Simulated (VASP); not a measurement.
# NaCuSe2 (P6/mmm) in VASP: reference runs

Aim: a first look at NaCuSe2 with PBE, on the cell as given.

All numbers are computed with VASP 6.6.1; they aren't measurements. Logs are shortened: lines on timing, memory, paths and dates and some standing lists are left out, and cuts for length are marked.

## Step 1: The crystal as given

Symmetry: P6/mmm, No. 191, hexagonal system. Conventional cell: a = 4.598 Å, b = 4.598 Å, c = 5.819 Å, α = 90.00°, β = 90.00°, γ = 120.00°. Na (site symmetry 6/mmm) has 6 Se at 2.65 Å and 2 Cu at 2.91 Å as nearest neighbours. Cu (site symmetry 6/mmm) has 2 Na at 2.91 Å as nearest neighbours. Around Se (site symmetry -6m2) lie 3 Se at 2.65 Å and 3 Na at 2.65 Å.

The cell was built by a generator and needn't be a form met in nature.

## Step 2: Single point, PBE

The input, INCAR:

```
SYSTEM = NaCuSe2
  ALGO = Normal
  EDIFF = 1E-7
  ENCUT = 520
  GGA = PE
  ISIF = 2
  ISMEAR = -1
  LASPH = .True.
  LCHARG = .True.
  LELF = .True.
  LREAL = .False.
  LVHAR = .True.
  LWAVE = .False.
  NBANDS = 23
  NELM = 100
  PREC = Accurate
  SIGMA = 0.05
```

The input, KPOINTS:

```
k-points
0
Gamma
  7 7 5
  0 0 0
```

The input, POSCAR:

```
NaCuSe2
1.0
    4.5983756200      0.0000000000      0.0000000000
   -2.2991878100      3.9823101000      0.0000000000
    0.0000000000      0.0000000000      5.8185674700
Na Cu Se
1 1 2
Direct
    0.0000000000      0.0000000000      0.5000000000
    0.0000000000      0.0000000000      0.0000000000
    0.3333333300      0.6666666700      0.5000000000
    0.6666666700      0.3333333300      0.5000000000
```

Potentials or basis: VASP PAW PBE potentials, release 64 (Na_pv, Cu, Se).

Run with:

```bash
> cat potpaw_PBE.64/Na_pv/POTCAR potpaw_PBE.64/Cu/POTCAR potpaw_PBE.64/Se/POTCAR > POTCAR
> mpirun -np 1 vasp_std > vasp.out
```

OUTCAR:

```text
SYSTEM = NaCuSe2
   EDIFF = 1E-7
   ENCUT = 520
   GGA = PE
   ISIF = 2
   ISMEAR = -1
   LASPH = .True.
   LREAL = .False.
   NELM = 100
   PREC = Accurate

 ion  position               nearest neighbor table
   1  0.000  0.000  0.500-   3 2.65   4 2.65   3 2.65   4 2.65   4 2.65   3 2.65
   2  0.000  0.000  0.000-
   3  0.333  0.667  0.500-   4 2.65   1 2.65   4 2.65   1 2.65   1 2.65   4 2.65
   4  0.667  0.333  0.500-   3 2.65   1 2.65   3 2.65   1 2.65   1 2.65   3 2.65

  LATTYP: Found a hexagonal cell.
 ALAT       =     4.5983756200
 C/A-ratio  =     1.2653528008

  Lattice vectors:

 A1 = (   4.5983756200,   0.0000000000,   0.0000000000)
 A2 = (  -2.2991878100,   3.9823101000,   0.0000000000)
 A3 = (   0.0000000000,   0.0000000000,   5.8185674700)

Analysis of symmetry for initial positions (statically):
=====================================================================
 Subroutine PRICEL returns:
 Original cell was already a primitive cell.

 Routine SETGRP: Setting up the symmetry group for a
 hexagonal supercell.

 Subroutine GETGRP returns: Found 24 space group operations
 (whereof 24 operations were pure point group operations)
 out of a pool of 24 trial point group operations.

The static configuration has the point symmetry D_6h.

Analysis of symmetry for dynamics (positions and initial velocities):
=====================================================================
 Subroutine PRICEL returns:
 Original cell was already a primitive cell.

 Routine SETGRP: Setting up the symmetry group for a
 hexagonal supercell.

 Subroutine GETGRP returns: Found 24 space group operations
 (whereof 24 operations were pure point group operations)
 out of a pool of 24 trial point group operations.

The dynamic configuration has the point symmetry D_6h.

 Subroutine INISYM returns: Found 24 space group operations
 (whereof 24 operations are pure point group operations),
 and found     1 'primitive' translations

----------------------------------------------------------------------------------------

                                     Primitive cell

  volume of cell :     106.5505

  direct lattice vectors                    reciprocal lattice vectors
     4.598375620  0.000000000  0.000000000     0.217468098  0.125555265  0.000000000
    -2.299187810  3.982310100  0.000000000     0.000000000  0.251110530  0.000000000
     0.000000000  0.000000000  5.818567470     0.000000000  0.000000000  0.171863608

  length of vectors
     4.598375620  4.598375617  5.818567470     0.251110530  0.251110530  0.171863608

  position of ions in fractional coordinates (direct lattice)
     0.000000000  0.000000000  0.500000000
     0.000000000  0.000000000  0.000000000
     0.333333330  0.666666670  0.500000000
     0.666666670  0.333333330  0.500000000

  ion indices of the primitive-cell ions
   primitive index   ion index
                 1           1
                 2           2
                 3           3
                 4           4

----------------------------------------------------------------------------------------

 KPOINTS: k-points

Automatic generation of k-mesh.
 Grid dimensions read from file:
 generate k-points for:    7    7    5

 Generating k-lattice:

  Cartesian coordinates                     Fractional coordinates (reciprocal lattice)
     0.031066871  0.017936466  0.000000000     0.142857143  0.000000000  0.000000000
     0.000000000  0.035872933  0.000000000     0.000000000  0.142857143  0.000000000
     0.000000000  0.000000000  0.034372722     0.000000000  0.000000000  0.200000000

  Length of vectors
     0.035872933  0.035872933  0.034372722

  Shift w.r.t. Gamma in fractional coordinates (k-lattice)
     0.000000000  0.000000000  0.000000000

 Subroutine IBZKPT returns following result:
 ===========================================

 Found     24 irreducible k-points:

 Following reciprocal coordinates:
            Coordinates               Weight
  0.000000  0.000000  0.000000      1.000000
  0.142857  0.000000  0.000000      6.000000
  0.285714  0.000000  0.000000      6.000000
  0.428571  0.000000  0.000000      6.000000
  0.142857  0.142857  0.000000      6.000000
  0.285714  0.142857  0.000000     12.000000
[... 16 lines left out ...]
  0.428571  0.142857  0.400000     12.000000
  0.285714  0.285714  0.400000     12.000000
   k-points           NKPTS =     24   k-points in BZ     NKDIM =     24   number of bands    NBANDS=     23
   number of dos      NEDOS =    301   number of ions     NIONS =      4
   total plane-waves  NPLWV =  62208
   dimension x,y,z NGX =    36 NGY =   36 NGZ =   48
   dimension x,y,z NGXF=    72 NGYF=   72 NGZF=   96
   ions per type =               1   1   2
   NGX,Y,Z   is equivalent  to a cutoff of  13.02, 13.02, 13.71 a.u.
   NGXF,Y,Z  is equivalent  to a cutoff of  26.03, 26.03, 27.43 a.u.
 SYSTEM =  NaCuSe2
   PREC   = accura    normal or accurate (medium, high low for compatibility)
   ISTART =      0    job   : 0-new  1-cont  2-samecut
   ICHARG =      2    charge: 1-file 2-atom 10-const
   ISPIN  =      1    spin polarized calculation?
   LNONCOLLINEAR =      F non collinear calculations
   LSORBIT =      F    spin-orbit coupling
   LASPH  =      T    aspherical Exc in radial PAW
   ENCUT  =  520.0 eV  38.22 Ry    6.18 a.u.   8.55  8.55 10.82*2*pi/ulx,y,z
   NELM   =    100;   NELMIN=  2; NELMDL= -5     # of ELM steps
   EDIFF  = 0.1E-06   stopping-criterion for ELM
   LREAL  =      F    real-space projection
   EDIFFG = 0.1E-05   stopping-criterion for IOM
   NSW    =      0    number of steps for IOM
   IBRION =     -1    ionic relax: 0-MD 1-quasi-New 2-CG
   NFREE  =      0    steps in history (QN), initial steepest desc. (CG)
   ISIF   =      2    stress and relaxation
   ISYM   =      2    0-nonsym 1-usesym 2-fastsym
   POTIM  = 0.5000    time-step for ionic-motion
   TEBEG  =    0.0;   TEEND  =   0.0 temperature during run
   PSTRESS=    0.0 pullay stress
   NELECT =      30.0000    total number of electrons
   NUPDOWN=      -1.0000    fix difference up-down
   EMIN   =  10.00;   EMAX   =-10.00  energy-range for DOS
   EFERMI =   0.00;   METHOD = LEGACY
   ISMEAR =    -1;   SIGMA  =   0.05  broadening in eV -4-tet -1-fermi 0-gaus
   EFERMI_NEDOS =   21; number of points for ismear=-14 and -15
   IALGO  =     38    algorithm
   IMIX   =      4    mixing-type and parameters
     AMIX     =   0.40;   BMIX     =  1.00
     AMIX_MAG =   1.60;   BMIX_MAG =  1.00
  volume/ion in A,a.u.               =      26.64       179.76
  Fermi-wavevector in a.u.,A,eV,Ry     =   1.072993  2.027662 15.664565  1.151313
  Thomas-Fermi vector in A             =   2.208779
   LORBIT       =      0    0 simple, 1 ext, 2 COOP (PROOUT), +10 PAW based schemes
   GGA     = PE    functional components
[... 5 lines left out ...]
 non-spin polarized calculation
  energy-cutoff  :      520.00
  volume of cell :      106.55
 maximum number of plane-waves:      2895
 NGX is ok and might be reduce to    36
   NGX = 17   NGY = 17   NGZ = 21

 number of electron      29.9999998 magnetization

 Free energy of the ion-electron system (eV)
  ---------------------------------------------------
  ext. energy  EPLUGINS =         0.00000000
  ---------------------------------------------------
  free energy    TOTEN  =        -8.57617331 eV

  energy without entropy =       -8.54142207  energy(sigma->0) =       -8.55879769

 E-fermi :   1.7133     XC(G=0):  -8.2458

 val. band max:        1.6969123510   @ k =   0.1429   0.0000   0.4000
 cond. band min:       1.7281169436   @ k =   0.2857   0.2857   0.2000
 fundamental gap:      0.0312045926
 Fermi energy:         1.7133133040

 k-point     1 :       0.0000    0.0000    0.0000
  band No.  band energies     occupation
      1     -21.9515      2.00000
      2     -21.9515      2.00000
      3     -21.8951      2.00000
      4     -13.3272      2.00000
      5      -8.6426      2.00000
      6      -3.0405      2.00000
[... 15 lines left out ...]
     22       9.8452      0.00000
     23       9.8453      0.00000

 k-point     2 :       0.1429    0.0000    0.0000
  band No.  band energies     occupation
      1     -21.9562      2.00000
      2     -21.9523      2.00000
      3     -21.8950      2.00000
      4     -13.1821      2.00000
      5      -9.0474      2.00000
      6      -3.1818      2.00000
[... 15 lines left out ...]
     22       9.1712      0.00000
     23       9.7180      0.00000

 k-point     3 :       0.2857    0.0000    0.0000
  band No.  band energies     occupation
      1     -21.9667      2.00000
      2     -21.9541      2.00000
      3     -21.8946      2.00000
      4     -12.7748      2.00000
      5      -9.9145      2.00000
      6      -3.4480      2.00000
[... 15 lines left out ...]
     22       9.4426      0.00000
     23      10.5462      0.00000

 k-point     4 :       0.4286    0.0000    0.0000
  band No.  band energies     occupation
      1     -21.9750      2.00000
      2     -21.9556      2.00000
      3     -21.8943      2.00000
      4     -12.2441      2.00000
      5     -10.7370      2.00000
      6      -3.6269      2.00000
[... 15 lines left out ...]
     22       8.6823      0.00000
     23       9.7292      0.00000

 k-point     5 :       0.1429    0.1429    0.0000
  band No.  band energies     occupation
      1     -21.9631      2.00000
      2     -21.9543      2.00000
      3     -21.8947      2.00000
      4     -12.9045      2.00000
      5      -9.6657      2.00000
      6      -3.5234      2.00000
[... 15 lines left out ...]
     22       9.4477      0.00000
     23       9.8901      0.00000

 k-point     6 :       0.2857    0.1429    0.0000
  band No.  band energies     occupation
      1     -21.9710      2.00000
      2     -21.9574      2.00000
      3     -21.8943      2.00000
      4     -12.4090      2.00000
      5     -10.4946      2.00000
      6      -3.9290      2.00000
[... 15 lines left out ...]
     22       9.1266      0.00000
     23      10.5542      0.00000

 k-point     7 :       0.4286    0.1429    0.0000
  band No.  band energies     occupation
      1     -21.9744      2.00000
      2     -21.9589      2.00000
      3     -21.8942      2.00000
      4     -12.0075      2.00000
      5     -11.0224      2.00000
      6      -4.0902      2.00000
[... 353 lines left out ...]
     22       9.6381      0.00000
     23      10.0242      0.00000

 k-point    21 :       0.1429    0.1429    0.4000
  band No.  band energies     occupation
      1     -21.9631      2.00000
      2     -21.9543      2.00000
      3     -21.8952      2.00000
      4     -12.8994      2.00000
      5      -9.6629      2.00000
      6      -3.5073      2.00000
[... 15 lines left out ...]
     22      10.3789      0.00000
     23      10.9600      0.00000

 k-point    22 :       0.2857    0.1429    0.4000
  band No.  band energies     occupation
      1     -21.9710      2.00000
      2     -21.9574      2.00000
      3     -21.8948      2.00000
      4     -12.4047      2.00000
      5     -10.4913      2.00000
      6      -3.9014      2.00000
[... 15 lines left out ...]
     22       9.8252      0.00000
     23      10.1701      0.00000

 k-point    23 :       0.4286    0.1429    0.4000
  band No.  band energies     occupation
      1     -21.9744      2.00000
      2     -21.9589      2.00000
      3     -21.8947      2.00000
      4     -12.0039      2.00000
      5     -11.0184      2.00000
      6      -4.0585      2.00000
[... 15 lines left out ...]
     22       9.5146      0.00000
     23       9.7098      0.00000

 k-point    24 :       0.2857    0.2857    0.4000
  band No.  band energies     occupation
      1     -21.9707      2.00000
      2     -21.9638      2.00000
      3     -21.8946      2.00000
      4     -11.8774      2.00000
      5     -11.1516      2.00000
      6      -4.3471      2.00000
[... 15 lines left out ...]
     22       9.3585      0.00000
     23      10.1430      0.00000

------------------------ aborting loop because EDIFF is reached ----------------------------------------

  FORCE on cell =-STRESS in cart. coord.  units (eV):
  Direction    XX          YY          ZZ          XY          YZ          ZX
  --------------------------------------------------------------------------------------
  -------------------------------------------------------------------------------------
  Total        7.7710023      7.7710023     -1.1785427      0.0000000     -0.0000000      0.0000000
  in kB      116.8508905    116.8508904    -17.7214933      0.0000000     -0.0000000      0.0000000
  external PRESSURE =      71.9934292 kB  Pullay stress =       0.0000000 kB

 VOLUME and BASIS-vectors are now :
 -----------------------------------------------------------------------------
  energy-cutoff  :      520.00
  volume of cell :      106.55
      direct lattice vectors                 reciprocal lattice vectors
     4.598375620  0.000000000  0.000000000     0.217468098  0.125555265  0.000000000
    -2.299187810  3.982310100  0.000000000     0.000000000  0.251110530  0.000000000
     0.000000000  0.000000000  5.818567470     0.000000000  0.000000000  0.171863608

 POSITION                                       TOTAL-FORCE (eV/Angst)
 -----------------------------------------------------------------------------------
      0.00000      0.00000      2.90928        -0.000000      0.000000     -0.000000
      0.00000      0.00000      0.00000        -0.000000      0.000000     -0.000000
     -0.00000      2.65487      2.90928        -0.000000      0.000000     -0.000000
      2.29919      1.32744      2.90928         0.000000      0.000000      0.000000
 -----------------------------------------------------------------------------------
    total drift:                               -0.000000      0.000000      0.000000

  FREE ENERGIE OF THE ION-ELECTRON SYSTEM (eV)
  ---------------------------------------------------
  free  energy   TOTEN  =        -8.5761733063 eV

  energy  without entropy=       -8.5414220651  energy(sigma->0) =       -8.55879769
```

Wall time 1.7 min (1 thread of Intel Xeon Platinum 8175M at 2.50GHz (Skylake/Cascade Lake), shared host); peak memory 0.26 GiB.

Results:

| Property | Result |
| --- | --- |
| Free energy | -8.5762 eV |
| Pressure | 7.2 GPa |
| Band gap on the k mesh | none (metal or under the smearing width) |

Levels at points of the mesh, in eV from the Fermi level:
```
           k point  band 12  band 13  band 14  band 15  band 16  band 17  band 18  band 19
(0.00, 0.00, 0.00)    -1.17    -1.07    -1.07    -0.54    -0.54     0.42     5.26     6.34
```

Caveat: the run has no spin polarisation.
